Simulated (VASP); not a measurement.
# MgCo2 (Pn-3m) in VASP: single point with r2SCAN

Aim: the single point of MgCo2 with r2SCAN.

Program: VASP 6.6.1. These are calculated values, not measurements. Logs are shortened: lines on timing, memory, paths and dates and some standing lists are left out, and cuts for length are marked.

## (1) The cell of the first run

It takes space group Pn-3m (No. 224, cubic). The conventional cell has a = 5.704 Å, b = 5.704 Å, c = 5.704 Å, α = 90.00°, β = 90.00°, γ = 90.00°. Mg (site symmetry -43m) has 4 Co at 2.47 Å within 3.3 Å. Within 3.3 Å of Co (site symmetry -3m) lie 2 Mg at 2.47 Å.

## (2) Single point, r2SCAN, collinear spin, ferromagnetic start

File POSCAR:

```
MgCo2
1.0
    5.7039017347      0.0000000000      0.0000000000
    0.0000000000      5.7039017347      0.0000000000
    0.0000000000      0.0000000000      5.7039017347
Mg Co
2 4
Direct
    0.0000000000      0.0000000000      0.0000000000
    0.5000000000      0.5000000000      0.5000000000
    0.2500000000      0.2500000000      0.2500000000
    0.2500000000      0.7500000000      0.7500000000
    0.7500000000      0.7500000000      0.2500000000
    0.7500000000      0.2500000000      0.7500000000
```

File INCAR.step1:

```
SYSTEM = MgCo2
PREC     = Accurate       ! precision mode
ENCUT    = 660            ! plane-wave cutoff, eV
ISMEAR   = 0              ! smearing method
SIGMA    = 0.1            ! smearing width, eV
LREAL    = .False.        ! projectors in reciprocal space
LASPH    = .True.         ! aspherical terms in the spheres
NELM     = 200            ! most SCF steps
ISPIN    = 2              ! spin polarisation
MAGMOM   = 0 0 2.21 2.21 2.21 2.21 ! initial moments
LMAXMIX  = 4              ! l up to which the mixer works
NBANDS   = 33             ! bands
GGA      = PE             ! functional
ALGO     = Normal         ! electronic algorithm
EDIFF    = 1E-5           ! SCF threshold, eV
LWAVE    = .True.         ! write WAVECAR
LCHARG   = .False.        ! write CHGCAR
GGA_COMPAT= .False.      
KPAR     = 4
```

File INCAR.step2:

```
SYSTEM = MgCo2
PREC     = Accurate       ! precision mode
ENCUT    = 660            ! plane-wave cutoff, eV
EDIFF    = 1E-6           ! SCF threshold, eV
ISMEAR   = 0              ! smearing method
SIGMA    = 0.1            ! smearing width, eV
LREAL    = .False.        ! projectors in reciprocal space
LASPH    = .True.         ! aspherical terms in the spheres
NELM     = 200            ! most SCF steps
ALGO     = Normal         ! electronic algorithm
ISIF     = 2              ! what is computed and relaxed
LWAVE    = .False.        ! write WAVECAR
LCHARG   = .False.        ! write CHGCAR
ISPIN    = 2              ! spin polarisation
MAGMOM   = 0 0 2.21 2.21 2.21 2.21 ! initial moments
LORBIT   = 11             ! projections on sites
LMAXMIX  = 4              ! l up to which the mixer works
METAGGA  = R2SCAN         ! meta-GGA
LMIXTAU  = .True.       
NBANDS   = 33             ! bands
ISTART   = 1            
GGA_COMPAT= .False.      
KPAR     = 4
```

File KPOINTS:

```
Automatic mesh
0
Gamma
  8 8 8
  0 0 0
```

Potentials or basis: VASP PAW PBE potentials, release 64 (Mg, Co).

The run is started by

```sh
> cat potpaw_PBE.64/Mg/POTCAR potpaw_PBE.64/Co/POTCAR > POTCAR
> cp INCAR.step1 INCAR
> mpirun -np 4 vasp_std > vasp.out
> cp INCAR.step2 INCAR
> mpirun -np 4 vasp_std > vasp.out
```

OUTCAR:

```text
SYSTEM = MgCo2
   PREC = Accurate
   ENCUT = 660
   EDIFF = 1E-6
   ISMEAR = 0
   LREAL = .False.
   LASPH = .True.
   NELM = 200
   ISIF = 2
   ISPIN = 2
   LORBIT = 11
   METAGGA = R2SCAN
   ISTART = 1

 ion  position               nearest neighbor table
   1  0.000  0.000  0.000-   3 2.47   4 2.47   5 2.47   6 2.47
   2  0.500  0.500  0.500-   3 2.47   4 2.47   5 2.47   6 2.47
   3  0.250  0.250  0.250-   1 2.47   2 2.47
   4  0.250  0.750  0.750-   1 2.47   2 2.47
   5  0.750  0.750  0.250-   1 2.47   2 2.47
   6  0.750  0.250  0.750-   1 2.47   2 2.47

  LATTYP: Found a simple cubic cell.
 ALAT       =     5.7039017347

  Lattice vectors:

 A1 = (   5.7039017347,   0.0000000000,   0.0000000000)
 A2 = (   0.0000000000,   5.7039017347,   0.0000000000)
 A3 = (   0.0000000000,   0.0000000000,   5.7039017347)

Analysis of symmetry for initial positions (statically):
=====================================================================
 Subroutine PRICEL returns:
 Original cell was already a primitive cell.

 Routine SETGRP: Setting up the symmetry group for a
 simple cubic supercell.

 Subroutine GETGRP returns: Found 48 space group operations
 (whereof 24 operations were pure point group operations)
 out of a pool of 48 trial point group operations.

The static configuration has the point symmetry T_d .
 The point group associated with its full space group is O_h .

Analysis of symmetry for dynamics (positions and initial velocities):
=====================================================================
 Subroutine PRICEL returns:
 Original cell was already a primitive cell.

 Routine SETGRP: Setting up the symmetry group for a
 simple cubic supercell.

 Subroutine GETGRP returns: Found 48 space group operations
 (whereof 24 operations were pure point group operations)
 out of a pool of 48 trial point group operations.

The dynamic configuration has the point symmetry T_d .
 The point group associated with its full space group is O_h .

Analysis of structural, dynamic, and magnetic symmetry:
=====================================================================
 Subroutine PRICEL returns:
 Original cell was already a primitive cell.

 Routine SETGRP: Setting up the symmetry group for a
 simple cubic supercell.

 Subroutine GETGRP returns: Found 48 space group operations
 (whereof 24 operations were pure point group operations)
 out of a pool of 48 trial point group operations.

The overall configuration has the point symmetry T_d .
 The point group associated with its full space group is O_h .

 Subroutine INISYM returns: Found 48 space group operations
 (whereof 24 operations are pure point group operations),
 and found     1 'primitive' translations

----------------------------------------------------------------------------------------

                                     Primitive cell

  volume of cell :     185.5736

  direct lattice vectors                    reciprocal lattice vectors
     5.703901735  0.000000000  0.000000000     0.175318588  0.000000000  0.000000000
     0.000000000  5.703901735  0.000000000     0.000000000  0.175318588  0.000000000
     0.000000000  0.000000000  5.703901735     0.000000000  0.000000000  0.175318588

  length of vectors
     5.703901735  5.703901735  5.703901735     0.175318588  0.175318588  0.175318588

  position of ions in fractional coordinates (direct lattice)
     0.000000000  0.000000000  0.000000000
     0.500000000  0.500000000  0.500000000
     0.250000000  0.250000000  0.250000000
     0.250000000  0.750000000  0.750000000
     0.750000000  0.750000000  0.250000000
     0.750000000  0.250000000  0.750000000

  ion indices of the primitive-cell ions
   primitive index   ion index
                 1           1
                 2           2
                 3           3
                 4           4
                 5           5
                 6           6

----------------------------------------------------------------------------------------

 KPOINTS: Automatic mesh

Automatic generation of k-mesh.
 Grid dimensions read from file:
 generate k-points for:    8    8    8

 Generating k-lattice:

  Cartesian coordinates                     Fractional coordinates (reciprocal lattice)
     0.021914824  0.000000000  0.000000000     0.125000000  0.000000000  0.000000000
     0.000000000  0.021914824  0.000000000     0.000000000  0.125000000  0.000000000
     0.000000000  0.000000000  0.021914824     0.000000000  0.000000000  0.125000000

  Length of vectors
     0.021914824  0.021914824  0.021914824

  Shift w.r.t. Gamma in fractional coordinates (k-lattice)
     0.000000000  0.000000000  0.000000000

 Subroutine IBZKPT returns following result:
 ===========================================

 Found     35 irreducible k-points:

 Following reciprocal coordinates:
            Coordinates               Weight
  0.000000  0.000000  0.000000      1.000000
  0.125000  0.000000  0.000000      6.000000
  0.250000  0.000000  0.000000      6.000000
  0.375000  0.000000  0.000000      6.000000
  0.500000  0.000000  0.000000      3.000000
  0.125000  0.125000  0.000000     12.000000
[... 16 lines left out ...]
  0.375000  0.375000  0.125000     24.000000
  0.500000  0.375000  0.125000     24.000000
 [... further k-points ...]
   k-points           NKPTS =     35   k-points in BZ     NKDIM =     35   number of bands    NBANDS=     33
   number of dos      NEDOS =    301   number of ions     NIONS =      6
   total plane-waves  NPLWV = 110592
   dimension x,y,z NGX =    48 NGY =   48 NGZ =   48
   dimension x,y,z NGXF=    96 NGYF=   96 NGZF=   96
   ions per type =               2   4
   NGX,Y,Z   is equivalent  to a cutoff of  13.99, 13.99, 13.99 a.u.
   NGXF,Y,Z  is equivalent  to a cutoff of  27.98, 27.98, 27.98 a.u.
 SYSTEM =  MgCo2
   PREC   = accura    normal or accurate (medium, high low for compatibility)
   ISTART =      1    job   : 0-new  1-cont  2-samecut
   ICHARG =      0    charge: 1-file 2-atom 10-const
   ISPIN  =      2    spin polarized calculation?
   LNONCOLLINEAR =      F non collinear calculations
   LSORBIT =      F    spin-orbit coupling
   LASPH  =      T    aspherical Exc in radial PAW
   ENCUT  =  660.0 eV  48.51 Ry    6.96 a.u.  11.95 11.95 11.95*2*pi/ulx,y,z
   NELM   =    200;   NELMIN=  2; NELMDL=  0     # of ELM steps
   EDIFF  = 0.1E-05   stopping-criterion for ELM
   LREAL  =      F    real-space projection
   EDIFFG = 0.1E-04   stopping-criterion for IOM
   NSW    =      0    number of steps for IOM
   IBRION =     -1    ionic relax: 0-MD 1-quasi-New 2-CG
   NFREE  =      0    steps in history (QN), initial steepest desc. (CG)
   ISIF   =      2    stress and relaxation
   ISYM   =      2    0-nonsym 1-usesym 2-fastsym
   POTIM  = 0.5000    time-step for ionic-motion
   TEBEG  =    0.0;   TEEND  =   0.0 temperature during run
   PSTRESS=    0.0 pullay stress
   NELECT =      40.0000    total number of electrons
   NUPDOWN=      -1.0000    fix difference up-down
   EMIN   =  10.00;   EMAX   =-10.00  energy-range for DOS
   EFERMI =   0.00;   METHOD = LEGACY
   ISMEAR =     0;   SIGMA  =   0.10  broadening in eV -4-tet -1-fermi 0-gaus
   EFERMI_NEDOS =   21; number of points for ismear=-14 and -15
   IALGO  =     38    algorithm
   IMIX   =      4    mixing-type and parameters
     AMIX     =   0.40;   BMIX     =  1.00
     AMIX_MAG =   1.60;   BMIX_MAG =  1.00
  volume/ion in A,a.u.               =      30.93       208.72
  Fermi-wavevector in a.u.,A,eV,Ry     =   0.981573  1.854905 13.109028  0.963486
  Thomas-Fermi vector in A             =   2.112590
   LORBIT       =     11    0 simple, 1 ext, 2 COOP (PROOUT), +10 PAW based schemes
   METAGGA = R2SCAN    functional components
   LHFCALC =     F    Hartree Fock is set to
   AEXX    =    0.0000 exact exchange contribution
   IVDW    =     0    specifies the selected vdW correction
   LEPSILON=     F    determine dielectric tensor
   LRPA    =     F    only Hartree local field effects (RPA)
 spin polarized calculation
 Gauss-broadening in eV      SIGMA  =   0.10
  energy-cutoff  :      660.00
  volume of cell :      185.57
 maximum number of plane-waves:      7208
 NGX is ok and might be reduce to    48
   NGX = 23   NGY = 23   NGZ = 23

 number of electron      39.9999975 magnetization       8.6685896

 Free energy of the ion-electron system (eV)
  ---------------------------------------------------
  ext. energy  EPLUGINS =         0.00000000
  ---------------------------------------------------
  free energy    TOTEN  =       -47.71526499 eV

  energy without entropy =      -47.70206289  energy(sigma->0) =      -47.70866394

 E-fermi :   1.1021     XC(G=0):  -8.1626

 val. band max:        1.0982460159   @ k =   0.3750   0.2500   0.1250
 cond. band min:       1.1287124827   @ k =   0.3750   0.0000   0.0000
 fundamental gap:      0.0304664668
 Fermi energy:         1.1021118397

 spin component 1

 k-point     1 :       0.0000    0.0000    0.0000
  band No.  band energies     occupation
      1      -4.2315      1.00000
      2      -2.2915      1.00000
      3      -2.2914      1.00000
      4      -2.1884      1.00000
      5      -2.1884      1.00000
      6      -2.1884      1.00000
[... 829 lines left out ...]
     31       5.1294      0.00000
     32       5.2980      0.00000

 [... further k-points ...]

 spin component 2

 k-point     1 :       0.0000    0.0000    0.0000
  band No.  band energies     occupation
      1      -4.0795      1.00000
      2      -0.7585      1.00000
      3      -0.7575      1.00000
      4      -0.7575      1.00000
      5      -0.5622      1.00000
      6      -0.0908      1.00000
[... 829 lines left out ...]
     31       5.6855      0.00000
     32       5.8334      0.00000

 [... further k-points ...]

 [bands above 32 left out]

------------------------ aborting loop because EDIFF is reached ----------------------------------------

  FORCE on cell =-STRESS in cart. coord.  units (eV):
  Direction    XX          YY          ZZ          XY          YZ          ZX
  --------------------------------------------------------------------------------------
  -------------------------------------------------------------------------------------
  Total       -0.0353385     -0.0353385     -0.0353385      0.0000000     -0.0000000     -0.0000000
  in kB       -0.3050999     -0.3050999     -0.3050999      0.0000000     -0.0000000     -0.0000000
  external PRESSURE =      -0.3050999 kB  Pullay stress =       0.0000000 kB

 VOLUME and BASIS-vectors are now :
 -----------------------------------------------------------------------------
  energy-cutoff  :      660.00
  volume of cell :      185.57
      direct lattice vectors                 reciprocal lattice vectors
     5.703901735  0.000000000  0.000000000     0.175318588  0.000000000  0.000000000
     0.000000000  5.703901735  0.000000000     0.000000000  0.175318588  0.000000000
     0.000000000  0.000000000  5.703901735     0.000000000  0.000000000  0.175318588

 POSITION                                       TOTAL-FORCE (eV/Angst)
 -----------------------------------------------------------------------------------
      0.00000      0.00000      0.00000        -0.000000      0.000000      0.000000
      2.85195      2.85195      2.85195        -0.000000      0.000000      0.000000
      1.42598      1.42598      1.42598        -0.000000      0.000000     -0.000000
      1.42598      4.27793      4.27793        -0.000000      0.000000      0.000000
      4.27793      4.27793      1.42598         0.000000     -0.000000     -0.000000
      4.27793      1.42598      4.27793        -0.000000     -0.000000      0.000000
 -----------------------------------------------------------------------------------
    total drift:                                0.000000     -0.000000      0.000000

  FREE ENERGIE OF THE ION-ELECTRON SYSTEM (eV)
  ---------------------------------------------------
  free  energy   TOTEN  =       -47.7152649925 eV

  energy  without entropy=      -47.7020628919  energy(sigma->0) =      -47.70866394

 total charge

# of ion       s       p       d       tot
------------------------------------------
    1        0.263   0.134   0.021   0.417
    2        0.263   0.134   0.021   0.417
    3        0.472   0.091   7.232   7.796
    4        0.472   0.091   7.232   7.796
    5        0.472   0.091   7.232   7.796
    6        0.472   0.091   7.232   7.796
--------------------------------------------------
tot          2.414   0.633  28.971  32.018

 magnetization (x)

# of ion       s       p       d       tot
------------------------------------------
    1       -0.016  -0.011  -0.000  -0.027
    2       -0.016  -0.011  -0.000  -0.027
    3        0.097  -0.003   2.018   2.112
    4        0.097  -0.003   2.018   2.112
    5        0.097  -0.003   2.018   2.112
    6        0.097  -0.003   2.018   2.112
--------------------------------------------------
tot          0.358  -0.037   8.071   8.392
```

Wall time 13 min (4 MPI ranks of AMD EPYC 9R45 (Zen 5), shared host); peak memory 0.74 GiB.

What came out:

| Property | Result |
| --- | --- |
| Free energy | -47.7153 eV |
| Pressure | 0.0 GPa |
| Net moment | 8.67 μB per cell |
| Site moments | Mg -0.03; Co +2.11 μB |
| Valence electrons inside the program's atomic spheres | Mg 0.42; Co 7.80 |

Caveat: the PAW data sets were made with another functional, which shifts forces and pressure a little.
